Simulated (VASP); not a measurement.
# ZnCdInAgSe4 (P1) in VASP: single point with PBE

Aim: the single point of ZnCdInAgSe4 with PBE.

Program: VASP 6.6.1. These are calculated values, not measurements. Logs are shortened: lines on timing, memory, paths and dates and some standing lists are left out, and cuts for length are marked.

**1. The cell of the first run**

The typed cell holds 16 atoms: a = 8.506 Å, b = 8.569 Å, c = 8.508 Å, α = 60.26°, β = 61.02°, γ = 60.26°.

**2. Single point, PBE**

The input, INCAR:

```
PREC = Accurate ; ENCUT = 520
EDIFF = 1E-7 ; ISMEAR = 0
SIGMA = 0.1 ; LREAL = Auto
LASPH = T ; NELM = 60
ALGO = Normal ; ISIF = 2
LWAVE = F ; LCHARG = F
GGA = PE ; ISYM = 0
NBANDS = 86
```

The input, KPOINTS:

```
Automatic mesh
0
Gamma
  2 2 2
  0.5 0.5 0.5
```

The input, POSCAR:

```
ZnCdInAgSe4
1.0
   -6.0599661870      5.9689970117     -0.0467211123
   -6.0589631482     -0.0457180734      6.0586682111
    0.0479978780      5.9702737774      6.0609480157
Zn Se Ag Cd In
2 8 2 2 2
Direct
   -0.0001159769      0.0112869077      0.9995019269
    0.5011592586      0.4899454524      0.5002164733
    0.8759791879      0.8800033345      0.3580423452
    0.3794091253      0.8631695648      0.3778009070
    0.8596758326      0.3828592625      0.3763507335
    0.8795377576      0.8807731835      0.8778222550
    0.3829340860      0.3771083765      0.3813337913
    0.3588029116      0.8781302577      0.8778543531
    0.8837869282      0.3589802390      0.8797807512
    0.3779522131      0.3831370173      0.8586210194
    0.9992595396      0.5000616794      0.9982721122
    0.4966381744      1.0031958598      0.5009684798
    0.5087109592      0.4922540304      1.0061932109
    1.0075195396      0.4944998245      0.5038283178
    0.4935552448      1.0077696620      0.9918802506
   -0.0062375976      1.0072564738      0.4917242493
```

Potentials or basis: VASP PAW PBE potentials, release 64 (Zn, Se, Ag, Cd, In_d).

Command:

```
cat potpaw_PBE.64/Zn/POTCAR potpaw_PBE.64/Se/POTCAR potpaw_PBE.64/Ag/POTCAR potpaw_PBE.64/Cd/POTCAR potpaw_PBE.64/In_d/POTCAR > POTCAR
mpirun -np 1 vasp_std > vasp.out
```

OUTCAR:

```text
PREC = Accurate
   ENCUT = 520
   EDIFF = 1E-7
   ISMEAR = 0
   LREAL = Auto
   LASPH = T
   NELM = 60
   ISIF = 2
   GGA = PE
   ISYM = 0

 ion  position               nearest neighbor table
   1  1.000  0.011  1.000-   9 2.44   3 2.52   8 2.52   6 2.58
   2  0.501  0.490  0.500-   7 2.43  10 2.51   5 2.51   4 2.62
   3  0.876  0.880  0.358-   1 2.52  16 2.63  12 2.66  14 2.70
   4  0.379  0.863  0.378-   2 2.62  12 2.64  16 2.70  15 2.71
   5  0.860  0.383  0.376-   2 2.51  16 2.63  11 2.65  14 2.69
   6  0.880  0.881  0.878-   1 2.58  11 2.67  15 2.71  16 2.71
[... 8 lines left out ...]
  15  0.494  0.008  0.992-   8 2.63  10 2.63   6 2.71   4 2.71
  16  0.994  0.007  0.492-   3 2.63   5 2.63   4 2.70   6 2.71

IMPORTANT INFORMATION: All symmetrisations will be switched off!
NOSYMM: (Re-)initialisation of all symmetry stuff for point group C_1.

----------------------------------------------------------------------------------------

                                     Primitive cell

  volume of cell :     443.5053

  direct lattice vectors                    reciprocal lattice vectors
    -6.059966187  5.968997012 -0.046721112    -0.082183910  0.083457538 -0.081558149
    -6.058963148 -0.045718073  6.058668211    -0.082201307 -0.082810497  0.082222587
     0.047997878  5.970273777  6.060948016     0.081536868  0.083422685  0.082170336

  length of vectors
     8.506132986  8.568581275  8.507735517     0.142727318  0.142741680  0.142686963

  position of ions in fractional coordinates (direct lattice)
     0.999884023  0.011286908  0.999501927
     0.501159259  0.489945452  0.500216473
     0.875979188  0.880003335  0.358042345
     0.379409125  0.863169565  0.377800907
     0.859675833  0.382859262  0.376350733
     0.879537758  0.880773183  0.877822255
[... 8 lines left out ...]
     0.493555245  0.007769662  0.991880251
     0.993762402  0.007256474  0.491724249

  ion indices of the primitive-cell ions
   primitive index   ion index
                 1           1
                 2           2
                 3           3
                 4           4
                 5           5
                 6           6
[... 8 lines left out ...]
                15          15
                16          16

----------------------------------------------------------------------------------------

 KPOINTS: Automatic mesh

Automatic generation of k-mesh.
 Grid dimensions read from file:
 generate k-points for:    2    2    2

 Generating k-lattice:

  Cartesian coordinates                     Fractional coordinates (reciprocal lattice)
    -0.041091955  0.041728769 -0.040779074     0.500000000 -0.000000000 -0.000000000
    -0.041100653 -0.041405248  0.041111294     0.000000000  0.500000000  0.000000000
     0.040768434  0.041711342  0.041085168     0.000000000  0.000000000  0.500000000

  Length of vectors
     0.071363659  0.071370840  0.071343481

  Shift w.r.t. Gamma in fractional coordinates (k-lattice)
     0.500000000  0.500000000  0.500000000

 Subroutine IBZKPT returns following result:
 ===========================================

 Found      4 irreducible k-points:

 Following reciprocal coordinates:
            Coordinates               Weight
  0.250000  0.250000  0.250000      2.000000
 -0.250000  0.250000  0.250000      2.000000
  0.250000 -0.250000  0.250000      2.000000
 -0.250000 -0.250000  0.250000      2.000000
   k-points           NKPTS =      4   k-points in BZ     NKDIM =      4   number of bands    NBANDS=     86
   number of dos      NEDOS =    301   number of ions     NIONS =     16
   total plane-waves  NPLWV = 262144
   dimension x,y,z NGX =    64 NGY =   64 NGZ =   64
   dimension x,y,z NGXF=   128 NGYF=  128 NGZF=  128
   ions per type =               2   8   2   2   2
   NGX,Y,Z   is equivalent  to a cutoff of  12.51, 12.42, 12.51 a.u.
   NGXF,Y,Z  is equivalent  to a cutoff of  25.02, 24.83, 25.01 a.u.
 SYSTEM =  unknown system
   PREC   = accura    normal or accurate (medium, high low for compatibility)
   ISTART =      0    job   : 0-new  1-cont  2-samecut
   ICHARG =      2    charge: 1-file 2-atom 10-const
   ISPIN  =      1    spin polarized calculation?
   LNONCOLLINEAR =      F non collinear calculations
   LSORBIT =      F    spin-orbit coupling
   LASPH  =      T    aspherical Exc in radial PAW
   ENCUT  =  520.0 eV  38.22 Ry    6.18 a.u.  15.82 15.93 15.82*2*pi/ulx,y,z
   NELM   =     60;   NELMIN=  2; NELMDL= -5     # of ELM steps
   EDIFF  = 0.1E-06   stopping-criterion for ELM
   LREAL  =      T    real-space projection
   EDIFFG = 0.1E-05   stopping-criterion for IOM
   NSW    =      0    number of steps for IOM
   IBRION =     -1    ionic relax: 0-MD 1-quasi-New 2-CG
   NFREE  =      0    steps in history (QN), initial steepest desc. (CG)
   ISIF   =      2    stress and relaxation
   ISYM   =      0    0-nonsym 1-usesym 2-fastsym
   POTIM  = 0.5000    time-step for ionic-motion
   TEBEG  =    0.0;   TEEND  =   0.0 temperature during run
   PSTRESS=    0.0 pullay stress
   NELECT =     144.0000    total number of electrons
   NUPDOWN=      -1.0000    fix difference up-down
   EMIN   =  10.00;   EMAX   =-10.00  energy-range for DOS
   EFERMI =   0.00;   METHOD = LEGACY
   ISMEAR =     0;   SIGMA  =   0.10  broadening in eV -4-tet -1-fermi 0-gaus
   EFERMI_NEDOS =   21; number of points for ismear=-14 and -15
   IALGO  =     38    algorithm
   IMIX   =      4    mixing-type and parameters
     AMIX     =   0.40;   BMIX     =  1.00
     AMIX_MAG =   1.60;   BMIX_MAG =  1.00
  volume/ion in A,a.u.               =      27.72       187.06
  Fermi-wavevector in a.u.,A,eV,Ry     =   1.125199  2.126318 17.225969  1.266073
  Thomas-Fermi vector in A             =   2.261875
   LORBIT       =      0    0 simple, 1 ext, 2 COOP (PROOUT), +10 PAW based schemes
   GGA     = PE    functional components
   LHFCALC =     F    Hartree Fock is set to
   AEXX    =    0.0000 exact exchange contribution
   IVDW    =     0    specifies the selected vdW correction
   LEPSILON=     F    determine dielectric tensor
   LRPA    =     F    only Hartree local field effects (RPA)
 non-spin polarized calculation
 Gauss-broadening in eV      SIGMA  =   0.10
  energy-cutoff  :      520.00
  volume of cell :      443.51
 maximum number of plane-waves:     11944
   NGX = 31   NGY = 31   NGZ = 31

 number of electron     143.9999995 magnetization

 Free energy of the ion-electron system (eV)
  ---------------------------------------------------
  ext. energy  EPLUGINS =         0.00000000
  ---------------------------------------------------
  free energy    TOTEN  =       -50.62201340 eV

  energy without entropy =      -50.62201339  energy(sigma->0) =      -50.62201339

 E-fermi :   2.5157     XC(G=0):  -8.8463

 val. band max:        2.1214928563   @ k =   0.2500   0.2500   0.2500
 cond. band min:       2.9099539948   @ k =   0.2500   0.2500   0.2500
 fundamental gap:      0.7884611386
 Fermi energy:         2.5157434231

 k-point     1 :       0.2500    0.2500    0.2500
  band No.  band energies     occupation
      1     -12.5686      2.00000
      2     -12.5405      2.00000
      3     -12.5109      2.00000
      4     -12.5030      2.00000
      5     -12.4390      2.00000
      6     -12.4000      2.00000
[... 76 lines left out ...]
     83       6.5471      0.00000
     84       6.9767      0.00000

 k-point     2 :      -0.2500    0.2500    0.2500
  band No.  band energies     occupation
      1     -12.5477      2.00000
      2     -12.5446      2.00000
      3     -12.5079      2.00000
      4     -12.5059      2.00000
      5     -12.4317      2.00000
      6     -12.4305      2.00000
[... 76 lines left out ...]
     83       6.7139      0.00000
     84       6.8479      0.00000

 k-point     3 :       0.2500   -0.2500    0.2500
  band No.  band energies     occupation
      1     -12.5678      2.00000
      2     -12.5433      2.00000
      3     -12.5101      2.00000
      4     -12.5036      2.00000
      5     -12.4390      2.00000
      6     -12.4000      2.00000
[... 76 lines left out ...]
     83       6.7731      0.00000
     84       7.0933      0.00000

 k-point     4 :      -0.2500   -0.2500    0.2500
  band No.  band energies     occupation
      1     -12.5478      2.00000
      2     -12.5444      2.00000
      3     -12.5078      2.00000
      4     -12.5060      2.00000
      5     -12.4315      2.00000
      6     -12.4307      2.00000
[... 76 lines left out ...]
     83       6.7124      0.00000
     84       6.8580      0.00000
 [bands above 84 left out]

------------------------ aborting loop because EDIFF is reached ----------------------------------------

  FORCE on cell =-STRESS in cart. coord.  units (eV):
  Direction    XX          YY          ZZ          XY          YZ          ZX
  --------------------------------------------------------------------------------------
  -------------------------------------------------------------------------------------
  Total        0.3704963      0.3698459      0.3913789     -0.0163287      0.0248844     -0.0772412
  in kB        1.3384297      1.3360801      1.4138690     -0.0589880      0.0898956     -0.2790364
  external PRESSURE =       1.3627929 kB  Pullay stress =       0.0000000 kB

 VOLUME and BASIS-vectors are now :
 -----------------------------------------------------------------------------
  energy-cutoff  :      520.00
  volume of cell :      443.51
      direct lattice vectors                 reciprocal lattice vectors
    -6.059966187  5.968997012 -0.046721112    -0.082183910  0.083457538 -0.081558149
    -6.058963148 -0.045718073  6.058668211    -0.082201307 -0.082810497  0.082222587
     0.047997878  5.970273777  6.060948016     0.081536868  0.083422685  0.082170336

 POSITION                                       TOTAL-FORCE (eV/Angst)
 -----------------------------------------------------------------------------------
     -6.07968     11.93509      6.07960        -0.010053      0.013685      0.005243
     -5.98156      5.95545      5.97679         0.010529      0.018296     -0.008444
    -10.62313      7.32610      7.46080        -0.005524     -0.033379      0.007460
     -7.51099      4.48080      7.50176        -0.011178     -0.008857      0.008617
     -7.51127      7.36082      4.56049         0.005997     -0.021294     -0.012059
    -10.62441     10.45053     10.61565         0.002933      0.003093     -0.003660
[... 8 lines left out ...]
     -2.99040      8.86747      6.03575         0.003885      0.007337     -0.007506
     -6.04253      8.86716      2.97785         0.013186      0.001530     -0.000346
 -----------------------------------------------------------------------------------
    total drift:                               -0.011177      0.007259     -0.004092

  FREE ENERGIE OF THE ION-ELECTRON SYSTEM (eV)
  ---------------------------------------------------
  free  energy   TOTEN  =       -50.6220133955 eV

  energy  without entropy=      -50.6220133905  energy(sigma->0) =      -50.62201339
```

Wall time 5.9 min (1 thread of Intel Xeon Platinum 8259CL at 2.50GHz (Skylake/Cascade Lake), shared host); peak memory 0.63 GiB.

What came out:

* Free energy: -50.6220 eV
* Pressure: 0.1 GPa
* Largest force: 0.035 eV/Å
* Band gap on the k mesh: 0.79 eV

Forces in eV/Å, atoms in the order of the input:
```
Zn  -0.010  0.014  0.005
Zn   0.011  0.018 -0.008
Se  -0.006 -0.033  0.007
Se  -0.011 -0.009  0.009
Se   0.006 -0.021 -0.012
Se   0.003  0.003 -0.004
Se   0.003  0.019 -0.001
Se   0.000 -0.022  0.014
Se   0.001  0.023 -0.003
Se   0.005 -0.022 -0.003
Ag   0.000  0.004 -0.004
Ag  -0.026  0.013 -0.001
Cd   0.006 -0.007  0.004
Cd   0.000  0.012  0.004
In   0.004  0.007 -0.008
In   0.013  0.002  0.000
```

Caveat: semilocal functionals underestimate gaps, and a narrow one can read as zero; spin-orbit coupling is left out, which moves the levels of the heavy elements; a shifted mesh leaves out Γ, where band edges can lie. A k mesh can miss the band edges.
